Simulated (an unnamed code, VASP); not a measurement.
# Al38P12O87 (glassy 76Al2O3-24P2O5 (mol %)): VASP beside the unnamed code, part 2 of 2

Wanted: the spread between two codes on one cell, functional and k mesh. Of the first pair: The structure shown is the start of the unnamed-code relaxation below; VASP solves that cell, so the two are compared at the walk's first step.

VASP 6.6.1 and the unnamed code.

So far. Step 3 (VASP: single point, PBE, start cell, pair 1): The run ends at a pressure of 1.40 GPa, with forces up to 0.51 eV/Å.

**6. VASP: single point, PBE, relaxed atoms in a fixed cell, pair 2**

Level of this step: PBE; plane waves and PAW (Al, P, O) (VASP).

The same cell, functional and mesh now go to VASP, with its own data sets.

Input file INCAR:

```
SYSTEM = Al38P12O87
PREC = Accurate
ENCUT = 600
EDIFF = 1E-06
NELM = 120
ISMEAR = 0
SIGMA = 0.01
LREAL = Auto
ALGO = Normal
GGA = PE
NBANDS = 443
LORBIT = 11
LWAVE = .FALSE.
LCHARG = .FALSE.
ISIF = 2
LASPH = .TRUE.
GGA_COMPAT = .FALSE.
EFERMI = MIDGAP
```

Input file POSCAR:

```
Al38P12O87
1.0
   11.8300800000      0.2302600000     -0.2173000000
    0.2279600000     11.7326700000      0.0791500000
   -0.2151300000      0.0791500000     11.9048600000
Al P O
38 12 87
Direct
    0.7266900000      0.1474100000      0.4013400000
    0.8801700000      0.0087500000      0.5733800000
    0.0968000000      0.4058800000      0.3338800000
    0.6141200000      0.3270600000      0.5550400000
    0.8246700000      0.4870400000      0.5796900000
    0.1141800000      0.0605400000      0.1551500000
    0.0979700000      0.0490100000      0.7122700000
    0.1309200000      0.2183400000      0.5260400000
    0.9055600000      0.4422000000      0.0176000000
    0.5493900000      0.9863800000      0.9238300000
    0.2783400000      0.8607000000      0.2646300000
    0.5063700000      0.2183900000      0.3253300000
    0.8779400000      0.6964700000      0.1519000000
    0.0133700000      0.8586400000      0.0217300000
    0.3279900000      0.0779000000      0.6031300000
    0.5047600000      0.4302800000      0.7815300000
    0.3083800000      0.1171800000      0.3337200000
    0.7068000000      0.8751700000      0.4296200000
    0.3678300000      0.2151100000      0.9435100000
    0.1344400000      0.2702100000      0.8603200000
    0.3473000000      0.7312700000      0.6206600000
    0.8852000000      0.6639600000      0.8799700000
    0.1964200000      0.0115000000      0.9261600000
    0.1450000000      0.3192900000      0.0944500000
    0.4943100000      0.1888400000      0.7521000000
    0.7333900000      0.8680900000      0.7373300000
    0.8072900000      0.0183600000      0.9570600000
    0.9930800000      0.8627300000      0.7943900000
    0.8838500000      0.2622500000      0.6153000000
    0.0873000000      0.5859800000      0.9666400000
[... 101 atom lines left out ...]
    0.6928600000      0.9631800000      0.8653100000
    0.5010200000      0.1279800000      0.8873500000
    0.9367100000      0.8281300000      0.1367200000
    0.0967700000      0.5723600000      0.6231900000
    0.2011000000      0.5817500000      0.8718200000
    0.8251700000      0.3791800000      0.9062500000
```

Input file KPOINTS:

```
Automatic mesh
0
Gamma
1 1 1
0 0 0
```

Potentials, in the order of the species: Al, P and O (PBE family, release 64).

Started as:

```
$ export OMP_NUM_THREADS=3
$ mpirun -np 1 vasp_gam
```

Output:

```text
[... set-up lines as in an earlier step ...]
 entering main loop
       N       E                     dE             d eps       ncg     rms          rms(c)
DAV:   1     0.668282242628E+04    0.66828E+04   -0.44661E+05   902   0.174E+03
DAV:   2    -0.552714884669E+03   -0.72355E+04   -0.69985E+04  1081   0.389E+02
DAV:   3    -0.113899560950E+04   -0.58628E+03   -0.58211E+03  1044   0.117E+02
DAV:   4    -0.115102942956E+04   -0.12034E+02   -0.11981E+02  1044   0.180E+01
[...]
DAV:  17    -0.100638602695E+04    0.21212E-04   -0.22649E-04  1052   0.393E-02    0.241E-02
DAV:  18    -0.100638602197E+04    0.49723E-05   -0.64595E-05  1044   0.183E-02    0.104E-02
DAV:  19    -0.100638602225E+04   -0.27803E-06   -0.77758E-06  1044   0.540E-03
   1 F= -.10063860E+04 E0= -.10063860E+04  d E =0.000000E+00
```

OUTCAR, selected parts (step 6):

```text
  Total        9.2516247     -0.4573035     -1.9300162     -0.2449665      0.0143779      1.1425465
  in kB        8.9773844     -0.4437479     -1.8728059     -0.2377051      0.0139517      1.1086787
  external PRESSURE =       2.2202769 kB  Pullay stress =       0.0000000 kB

 POSITION                                       TOTAL-FORCE (eV/Angst)
[...]
0.44651      9.12187      8.07749         0.040377     -0.062026     -0.076006
     10.18765      4.29431      1.30666         0.012866      0.020147      0.099848
      7.14083      5.37665      0.97053        -0.020350     -0.084537     -0.023871
      3.96965      5.68153      5.04739         0.084373      0.001415      0.062467
      8.97286      7.23308      7.62637        -0.053206      0.007555      0.099567
      1.34422      4.17824      5.55441         0.001521      0.002732      0.004226
      7.03614      2.70431      5.33911         0.001894      0.006164     -0.009727
     11.59103      3.31860     10.12902        -0.116047      0.005422      0.007471
     11.03628      5.05281      7.56674         0.005598     -0.013595      0.009061
      4.90927     10.21885      6.84122         0.006895      0.016111     -0.096479
      9.67602      1.95755      6.08346         0.012835      0.008987     -0.004196
      2.58096      3.54546     11.58012         0.003411     -0.005064      0.009940
      9.34654     11.90356      4.24559         0.004009     -0.001124      0.001900
      7.53473      9.07133      8.54429         0.049189     -0.069448      0.015650
[...]
-----------------------------------------------------------------------------------
    total drift:                                0.037871     -0.022736     -0.017855

  FREE ENERGIE OF THE ION-ELECTRON SYSTEM (eV)
  ---------------------------------------------------
  free  energy   TOTEN  =     -1006.3860222524 eV

  energy  without entropy=    -1006.3860222524  energy(sigma->0) =    -1006.38602225

[... 1 part as in an earlier step ...]

[... 2 further parts left out ...]
[key lines of the parts left out:]
E-fermi :   4.5039
```

The run ends at a pressure of 0.22 GPa, with forces up to 0.13 eV/Å.

**7. Side by side**

What differs besides the data sets and the points named for the pairs above, as far as they apply: the cutoff is 420 eV in the unnamed code and 600 eV in VASP (PREC = Accurate, projectors in real space). Total energies have different zeros and are not compared.

Both answers:

```
              quantity  unnamed  VASP  difference
        pressure (GPa)    0.84   0.22       +0.62
gap on the k mesh (eV)   3.872  3.859      +0.013
```

Forces on 7 of the 137 atoms, those with the largest forces and the largest differences (eV/Å; atoms numbered as in POSCAR):

```
atom         unnamed x, y, z            VASP x, y, z
 P44   -0.041, -0.013, 0.003   -0.097, -0.067, 0.044
 O60   -0.011, 0.002, -0.015    0.033, 0.076, -0.103
 O61  -0.006, -0.008, -0.005  -0.016, -0.037, -0.111
O108     0.009, 0.002, 0.006  -0.025, -0.105, -0.058
O115    0.004, 0.002, -0.004    0.024, 0.118, -0.018
O122    0.000, -0.002, 0.012   -0.091, -0.048, 0.064
O131    0.015, 0.001, -0.010     0.111, 0.054, 0.008
```

The forces differ by 36 meV/Å r.m.s., where the r.m.s. force is 0.008 eV/Å in the unnamed code and 0.038 eV/Å in VASP: the atoms lie near their places of rest in the unnamed code, so a percentage would say little (all taken over all components). A gap on the mesh is an upper bound, since the band edges may lie between its points.

**8. Results**

* r.m.s. force difference (single point, PBE, start cell, pair 1): 35 meV/Å
* r.m.s. force difference (single point, PBE, relaxed atoms in a fixed cell, pair 2): 36 meV/Å
* difference in pressure (single point, PBE, relaxed atoms in a fixed cell, pair 2): 0.62 GPa

The r.m.s. force difference is 36 meV/Å (single point, PBE, relaxed atoms in a fixed cell, pair 2), beyond the 12 meV/Å picked in this series as the mark of a large difference. What causes the difference of the single point, PBE, start cell, pair 1 pair stays open here. What causes the difference of the single point, PBE, relaxed atoms in a fixed cell, pair 2 pair stays open here. How closely two codes agree says nothing of how well the functional describes the real material.

[Lines on the potential files, build, host, timing and source positions are cut from VASP's logs without a mark.]

[Logs are printed without paths, hosts, clocks, repeated set-up lines and the standing remarks that a program may print on its own settings, such as how far it seeks lower states.]

[Hosts, paths, dates, database ids (printed as entryN), source tags and the programs' standing remarks are cut or masked in the printed files.]

[VASP runs that did not converge can be left out without a line of their own.]
